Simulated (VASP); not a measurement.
Here is a VASP 6.6.1 calculation.

File INCAR:

```
SYSTEM = TiCl2F
ALGO = Fast
EDIFF = 1E-4
EDIFFG = -0.08
ENCUT = 520
GGA = PE
IBRION = 2
ISIF = 3
ISMEAR = 0
LASPH = .TRUE.
LCHARG = .FALSE.
LREAL = .FALSE.
LWAVE = .FALSE.
NELM = 60
NSW = 24
PREC = Normal
SIGMA = 0.15
```

File KPOINTS:

```
k-points
0
G
  4 4 4
  0 0 0
```

The input POSCAR:

```
TiCl2F
1.0
    4.4596457300      0.0000000000      0.0000000000
    0.0000000000      4.4596457300      0.0000000000
    0.0000000000      0.0000000000      3.7319162700
Ti Cl F
1 2 1
Direct
    0.0000000000      0.0000000000      0.0000000000
    0.5000000000      0.0000000000      0.0000000000
    0.0000000000      0.5000000000      0.0000000000
    0.5000000000      0.5000000000      0.5000000000
```

Potentials or basis: VASP PAW PBE potentials, release 64 (Ti_sv, Cl, F).

Run with:

```console
$ cat potpaw_PBE.64/Ti_sv/POTCAR potpaw_PBE.64/Cl/POTCAR potpaw_PBE.64/F/POTCAR > POTCAR
$ mpirun -np 1 vasp_std > vasp.out
```

**Question.** What does it give for the space group after relaxing (to 0.05 Å)?

**Answer.** P4/mmm (No. 123).

**Question.** What does it give for the relaxed volume?

**Answer.** 21.40 Å³/atom.

**Question.** Predict the band gap on the k mesh.

**Answer.** None (metal or under the smearing width).

**Question.** What does it give for the relaxed cell?

**Answer.** a = 4.579 Å, b = 4.579 Å, c = 4.083 Å, α = 90.00°, β = 90.00°, γ = 90.00°.

Final structure:
```
Ti Cl F
1.0
     4.57911    0.00000    0.00000
     0.00000    4.57911    0.00000
     0.00000    0.00000    4.08259
Ti Cl F
1 2 1
Direct
  0.00000 0.00000 0.00000
  0.50000 0.00000 0.00000
  0.00000 0.50000 0.00000
  0.50000 0.50000 0.50000
```

Caveat: the k mesh is coarse (spacing up to 0.42 Å⁻¹), so the values aren't converged; the volume moved by over 15 % at a fixed basis, so the end points are rough; an odd number of electrons without spin polarisation forces a metal; a magnetic or distorted state may lie lower; semilocal functionals often make such compounds metallic where correlation or magnetic order opens a gap, which also shifts bond lengths.

Cost: the PBE cell relaxation behind this (4 atoms in its input) took 70 s on one MPI rank of Intel Xeon Platinum 8488C (Sapphire Rapids). The host was shared with other jobs, which can slow a run.
